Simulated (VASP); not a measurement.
Runs of VASP 6.6.1 on GdSeCl. The cell holds a slab with vacuum, 3 atoms: a = 3.948 Å, b = 3.948 Å, c = 32.000 Å, α = 90.00°, β = 90.00°, γ = 120.00°. The cell was built by a generator and needn't be a form met in nature.

| task | cell | gap on the mesh (eV) | moment (μB) | largest force (eV/Å) |
| --- | --- | --- | --- | --- |
| single point | P3m1, 143.97 Å³/atom | 2.20 | 7.00 | 0.03 |
| single point | P3m1, 144.02 Å³/atom | 2.20 | 7.00 | 0.03 |
| relaxation of the atoms | atoms relaxed from: biaxial strain -0.020, atoms relaxed | 2.02 | 7.00 | - |
| single point | biaxial strain +0.070, atoms relaxed | (a) | 7.00 | 0.02 |

Alike in all rows: level PBE+D3(BJ)+U; potentials or basis VASP PAW PBE potentials, release 64 (Gd, Se, Cl); spin collinear, typed start; Gd f U = 6.0 eV; k mesh 9 × 9 × 1; cutoff (eV) 520; smearing gaussian 0.02 eV.

Task: Fill in the values left out.

Result: (a) 2.07.

Caveats: spin-orbit coupling is left out, which moves the levels of the heavy elements.

A k mesh can miss the band edges, and the runs leave out spin-orbit coupling on Gd, Se.

Wall-clock times with 3 atoms in the input: PBE+D3(BJ)+U single point (3 runs), 8.6 to 58 min each; PBE+D3(BJ)+U relaxation, 37 min. They ran on one MPI rank of various AMD EPYC and Intel Xeon processors. The times give a sense of scale, and aren't a controlled comparison. The hosts were shared, so the times are rough.
